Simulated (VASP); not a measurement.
# RbMnO4 (P4/mmm) in VASP: further runs, part 2 of 2

VASP 6.6.1. Earlier steps stand in the parts before.

## Step 3: Single point, r2SCAN

Input file POSCAR:

```
RbMnO4
1.0
    3.5362573600      0.0000000000      0.0000000000
    0.0000000000      3.5362573600      0.0000000000
    0.0000000000      0.0000000000      6.0952249100
Rb Mn O
1 1 4
Direct
    0.5000000000      0.5000000000      0.5000000000
    0.0000000000      0.0000000000      0.0000000000
    0.5000000000      0.0000000000      0.0000000000
    0.0000000000      0.5000000000      0.0000000000
    0.0000000000      0.0000000000      0.2770000000
    0.0000000000      0.0000000000      0.7230000000
```

Input file INCAR.step1:

```
PREC = Accurate ; ENCUT = 520
ISMEAR = -1 ; SIGMA = 0.1
LREAL = F ; LASPH = T
NELM = 80 ; NBANDS = 32
GGA = PE ; ALGO = Normal
EDIFF = 1E-4 ; LWAVE = T
LCHARG = F
```

Input file INCAR.step2:

```
PREC = Accurate ; ENCUT = 520
EDIFF = 1E-6 ; ISMEAR = -1
SIGMA = 0.1 ; LREAL = F
LASPH = T ; NELM = 80
ALGO = Normal ; ISIF = 2
LWAVE = F ; LCHARG = F
METAGGA = R2SCAN ; LMIXTAU = T
NBANDS = 32 ; ISTART = 1
```

Input file KPOINTS:

```
Automatic mesh
0
Gamma
  5 5 3
```

Potentials or basis: VASP PAW PBE potentials, release 64 (Rb_sv, Mn_pv, O).

Started as:

```bash
$ cat potpaw_PBE.64/Rb_sv/POTCAR potpaw_PBE.64/Mn_pv/POTCAR potpaw_PBE.64/O/POTCAR > POTCAR
$ cp INCAR.step1 INCAR
$ mpirun -np 1 vasp_std > vasp.out
$ cp INCAR.step2 INCAR
$ mpirun -np 1 vasp_std > vasp.out
```

OUTCAR:

```text
PREC = Accurate
   ENCUT = 520
   EDIFF = 1E-6
   ISMEAR = -1
   LREAL = F
   LASPH = T
   NELM = 80
   ISIF = 2
   METAGGA = R2SCAN
   ISTART = 1

 ion  position               nearest neighbor table
   1  0.500  0.500  0.500-   5 2.85   6 2.85   5 2.85   6 2.85   5 2.85   6 2.85   5 2.85   6 2.85
                             4 3.52   3 3.52   4 3.52   3 3.52   4 3.52   4 3.52   3 3.52   3 3.52
   2  0.000  0.000  0.000-   5 1.69   6 1.69   3 1.77   4 1.77   4 1.77   3 1.77   1 3.94   1 3.94
                             1 3.94   1 3.94   1 3.94   1 3.94   1 3.94   1 3.94
   3  0.500  0.000  0.000-   2 1.77   2 1.77   1 3.52   1 3.52   1 3.52   1 3.52
   4  0.000  0.500  0.000-   2 1.77   2 1.77   1 3.52   1 3.52   1 3.52   1 3.52
   5  0.000  0.000  0.277-   2 1.69   1 2.85   1 2.85   1 2.85   1 2.85
   6  0.000  0.000  0.723-   2 1.69   1 2.85   1 2.85   1 2.85   1 2.85

  LATTYP: Found a simple tetragonal cell.
 ALAT       =     3.5362573600
 C/A-ratio  =     1.7236372496

  Lattice vectors:

 A1 = (   3.5362573600,   0.0000000000,   0.0000000000)
 A2 = (   0.0000000000,   3.5362573600,   0.0000000000)
 A3 = (   0.0000000000,   0.0000000000,   6.0952249100)

Analysis of symmetry for initial positions (statically):
=====================================================================
 Subroutine PRICEL returns:
 Original cell was already a primitive cell.

 Routine SETGRP: Setting up the symmetry group for a
 simple tetragonal supercell.

 Subroutine GETGRP returns: Found 16 space group operations
 (whereof 16 operations were pure point group operations)
 out of a pool of 16 trial point group operations.

The static configuration has the point symmetry D_4h.

Analysis of symmetry for dynamics (positions and initial velocities):
=====================================================================
 Subroutine PRICEL returns:
 Original cell was already a primitive cell.

 Routine SETGRP: Setting up the symmetry group for a
 simple tetragonal supercell.

 Subroutine GETGRP returns: Found 16 space group operations
 (whereof 16 operations were pure point group operations)
 out of a pool of 16 trial point group operations.

The dynamic configuration has the point symmetry D_4h.

 Subroutine INISYM returns: Found 16 space group operations
 (whereof 16 operations are pure point group operations),
 and found     1 'primitive' translations

----------------------------------------------------------------------------------------

                                     Primitive cell

  volume of cell :      76.2215

  direct lattice vectors                    reciprocal lattice vectors
     3.536257360  0.000000000  0.000000000     0.282784848  0.000000000  0.000000000
     0.000000000  3.536257360  0.000000000     0.000000000  0.282784848  0.000000000
     0.000000000  0.000000000  6.095224910     0.000000000  0.000000000  0.164062855

  length of vectors
     3.536257360  3.536257360  6.095224910     0.282784848  0.282784848  0.164062855

  position of ions in fractional coordinates (direct lattice)
     0.500000000  0.500000000  0.500000000
     0.000000000  0.000000000  0.000000000
     0.500000000  0.000000000  0.000000000
[... 44 lines left out ...]
  0.200000  0.200000  0.000000      4.000000
  0.400000  0.200000  0.000000      8.000000
  0.400000  0.400000  0.000000      4.000000
  0.000000  0.000000  0.333333      2.000000
  0.200000  0.000000  0.333333      8.000000
  0.400000  0.000000  0.333333      8.000000
  0.200000  0.200000  0.333333      8.000000
  0.400000  0.200000  0.333333     16.000000
  0.400000  0.400000  0.333333      8.000000
   k-points           NKPTS =     12   k-points in BZ     NKDIM =     12   number of bands    NBANDS=     32
   number of dos      NEDOS =    301   number of ions     NIONS =      6
   total plane-waves  NPLWV =  37632
   dimension x,y,z NGX =    28 NGY =   28 NGZ =   48
   dimension x,y,z NGXF=    56 NGYF=   56 NGZF=   96
   ions per type =               1   1   4
   NGX,Y,Z   is equivalent  to a cutoff of  13.16, 13.16, 13.09 a.u.
   NGXF,Y,Z  is equivalent  to a cutoff of  26.33, 26.33, 26.18 a.u.
 SYSTEM =  unknown system
   PREC   = accura    normal or accurate (medium, high low for compatibility)
   ISTART =      1    job   : 0-new  1-cont  2-samecut
   ICHARG =      0    charge: 1-file 2-atom 10-const
   ISPIN  =      1    spin polarized calculation?
   LNONCOLLINEAR =      F non collinear calculations
   LSORBIT =      F    spin-orbit coupling
   LASPH  =      T    aspherical Exc in radial PAW
   ENCUT  =  520.0 eV  38.22 Ry    6.18 a.u.   6.58  6.58 11.33*2*pi/ulx,y,z
   NELM   =     80;   NELMIN=  2; NELMDL=  0     # of ELM steps
   EDIFF  = 0.1E-05   stopping-criterion for ELM
   LREAL  =      F    real-space projection
   EDIFFG = 0.1E-04   stopping-criterion for IOM
   NSW    =      0    number of steps for IOM
   IBRION =     -1    ionic relax: 0-MD 1-quasi-New 2-CG
   NFREE  =      0    steps in history (QN), initial steepest desc. (CG)
   ISIF   =      2    stress and relaxation
   ISYM   =      2    0-nonsym 1-usesym 2-fastsym
   POTIM  = 0.5000    time-step for ionic-motion
   TEBEG  =    0.0;   TEEND  =   0.0 temperature during run
   PSTRESS=    0.0 pullay stress
   NELECT =      46.0000    total number of electrons
   NUPDOWN=      -1.0000    fix difference up-down
   EMIN   =  10.00;   EMAX   =-10.00  energy-range for DOS
   EFERMI =   0.00;   METHOD = LEGACY
   ISMEAR =    -1;   SIGMA  =   0.10  broadening in eV -4-tet -1-fermi 0-gaus
   EFERMI_NEDOS =   21; number of points for ismear=-14 and -15
   IALGO  =     38    algorithm
   IMIX   =      4    mixing-type and parameters
     AMIX     =   0.40;   BMIX     =  1.00
     AMIX_MAG =   1.60;   BMIX_MAG =  1.00
  volume/ion in A,a.u.               =      12.70        85.73
  Fermi-wavevector in a.u.,A,eV,Ry     =   1.383465  2.614370 26.041230  1.913976
  Thomas-Fermi vector in A             =   2.508061
   LORBIT       =      0    0 simple, 1 ext, 2 COOP (PROOUT), +10 PAW based schemes
   METAGGA = R2SCAN    functional components
   LHFCALC =     F    Hartree Fock is set to
   AEXX    =    0.0000 exact exchange contribution
   IVDW    =     0    specifies the selected vdW correction
   LEPSILON=     F    determine dielectric tensor
   LRPA    =     F    only Hartree local field effects (RPA)
 non-spin polarized calculation
  energy-cutoff  :      520.00
  volume of cell :       76.22
 maximum number of plane-waves:      2079
 NGX is ok and might be reduce to    28
   NGX = 13   NGY = 13   NGZ = 23

 number of electron      46.0000033 magnetization

 Free energy of the ion-electron system (eV)
  ---------------------------------------------------
  ext. energy  EPLUGINS =         0.00000000
  ---------------------------------------------------
  free energy    TOTEN  =       -58.09109773 eV

  energy without entropy =      -57.93526242  energy(sigma->0) =      -58.01318007

 E-fermi :   1.4035     XC(G=0): -10.9602

 val. band max:        1.3882615597   @ k =   0.4000   0.0000   0.0000
 cond. band min:       1.7199417392   @ k =   0.0000   0.0000   0.0000
 fundamental gap:      0.3316801795
 Fermi energy:         1.4034659931

 k-point     1 :       0.0000    0.0000    0.0000
  band No.  band energies     occupation
      1     -50.8705      2.00000
      2     -50.6255      2.00000
      3     -50.6255      2.00000
      4     -24.0588      2.00000
      5     -18.7059      2.00000
      6     -17.1262      2.00000
[... 409 lines left out ...]
     31      12.3614      0.00000
     32      12.4243      0.00000

------------------------ aborting loop because EDIFF is reached ----------------------------------------

  FORCE on cell =-STRESS in cart. coord.  units (eV):
  Direction    XX          YY          ZZ          XY          YZ          ZX
  --------------------------------------------------------------------------------------
  -------------------------------------------------------------------------------------
  Total        5.2229710      5.2229710      4.3810700      0.0000000      0.0000000      0.0000000
  in kB      109.7869525    109.7869525     92.0901766      0.0000000      0.0000000      0.0000000
  external PRESSURE =     103.8880272 kB  Pullay stress =       0.0000000 kB

 VOLUME and BASIS-vectors are now :
 -----------------------------------------------------------------------------
  energy-cutoff  :      520.00
  volume of cell :       76.22
      direct lattice vectors                 reciprocal lattice vectors
     3.536257360  0.000000000  0.000000000     0.282784848  0.000000000  0.000000000
     0.000000000  3.536257360  0.000000000     0.000000000  0.282784848  0.000000000
     0.000000000  0.000000000  6.095224910     0.000000000  0.000000000  0.164062855

 POSITION                                       TOTAL-FORCE (eV/Angst)
 -----------------------------------------------------------------------------------
      1.76813      1.76813      3.04761         0.000000      0.000000      0.000000
      0.00000      0.00000      0.00000         0.000000      0.000000      0.000000
      1.76813      0.00000      0.00000         0.000000      0.000000      0.000000
      0.00000      1.76813      0.00000         0.000000      0.000000      0.000000
      0.00000      0.00000      1.68838         0.000000     -0.000000      0.602329
      0.00000      0.00000      4.40685         0.000000     -0.000000     -0.602329
 -----------------------------------------------------------------------------------
    total drift:                               -0.000000      0.000000     -0.000000

  FREE ENERGIE OF THE ION-ELECTRON SYSTEM (eV)
  ---------------------------------------------------
  free  energy   TOTEN  =       -58.0910977294 eV

  energy  without entropy=      -57.9352624155  energy(sigma->0) =      -58.01318007
```

It took 86 s on 1 thread of Intel Xeon 6975P-C (Granite Rapids), shared host; peak memory 0.2 GiB.

What came out:

```yaml
Free_energy: -58.0911 eV
Pressure: 10.4 GPa
Largest_force: 0.602 eV/Å
Band_gap_on_the_k_mesh: none (metal or under the smearing width)
```

Forces in eV/Å, atoms in the order of the input:
```
Rb   0.000  0.000  0.000
Mn   0.000  0.000  0.000
O    0.000  0.000  0.000
O    0.000  0.000  0.000
O    0.000  0.000  0.602
O    0.000  0.000 -0.602
```

Caveat: the PAW data sets were made with another functional, which shifts forces and pressure a little; the run has no spin polarisation; semilocal functionals often make such compounds metallic where correlation or magnetic order opens a gap, which also shifts bond lengths. Spin polarisation is off, so any magnetic state and its effect on volume and gap are missing.

## Step 4: Single point, r2SCAN

POSCAR is that of step 3.

Input file INCAR.step1:

```
SYSTEM = RbMnO4
PREC = Accurate ; ENCUT = 520
ISMEAR = -1 ; SIGMA = 0.1
LREAL = .False. ; LASPH = .True.
NELM = 100 ; NBANDS = 32
ISYM = 0 ; GGA = PE
ALGO = Normal ; EDIFF = 1E-4
LWAVE = .True. ; LCHARG = .False.
```

Input file INCAR.step2:

```
SYSTEM = RbMnO4
PREC = Accurate ; ENCUT = 520
EDIFF = 1E-6 ; ISMEAR = -1
SIGMA = 0.1 ; LREAL = .False.
LASPH = .True. ; NELM = 100
ALGO = Normal ; ISIF = 2
LWAVE = .False. ; LCHARG = .True.
METAGGA = R2SCAN ; LMIXTAU = .True.
LELF = .True. ; LVHAR = .True.
NBANDS = 32 ; ISYM = 0
ISTART = 1
```

Input file KPOINTS:

```
Automatic mesh
0
Gamma
  5 5 3
  0 0 0
```

Started as:

```bash
$ cat potpaw_PBE.64/Rb_sv/POTCAR potpaw_PBE.64/Mn_pv/POTCAR potpaw_PBE.64/O/POTCAR > POTCAR
$ cp INCAR.step1 INCAR
$ mpirun -np 1 vasp_std > vasp.out
$ cp INCAR.step2 INCAR
$ mpirun -np 1 vasp_std > vasp.out
```

Run time: 3.5 min. Hardware: 1 thread of Intel Xeon Platinum 8559C (Emerald Rapids), shared host; peak memory 0.24 GiB.

The run converged. Its results:

- Free energy: -58.0911 eV
- Pressure: 10.4 GPa
- Largest force: 0.602 eV/Å
- Band gap on the k mesh: none (metal or under the smearing width)

Forces on the atoms (eV/Å):
```
Rb   0.000  0.000  0.000
Mn   0.000  0.000  0.000
O    0.000  0.000  0.000
O    0.000  0.000  0.000
O    0.000  0.000  0.602
O    0.000  0.000 -0.602
```

Stress tensor (GPa, compression positive):
```
10.98  0.00  0.00
 0.00 10.94  0.00
 0.00  0.00  9.20
```

Levels at points of the mesh, in eV from the Fermi level:
```tsv
k point	band 19	band 20	band 21	band 22	band 23	band 24	band 25	band 26	band 27	band 28
(0.00, 0.00, 0.00)	-1.55	-1.18	-1.17	-0.77	-0.77	-0.46	0.32	0.69	0.69	2.84
```

Caveat: the PAW data sets were made with another functional, which shifts forces and pressure a little; the run has no spin polarisation; semilocal functionals often make such compounds metallic where correlation or magnetic order opens a gap, which also shifts bond lengths. Spin polarisation is off, so any magnetic state and its effect on volume and gap are missing.
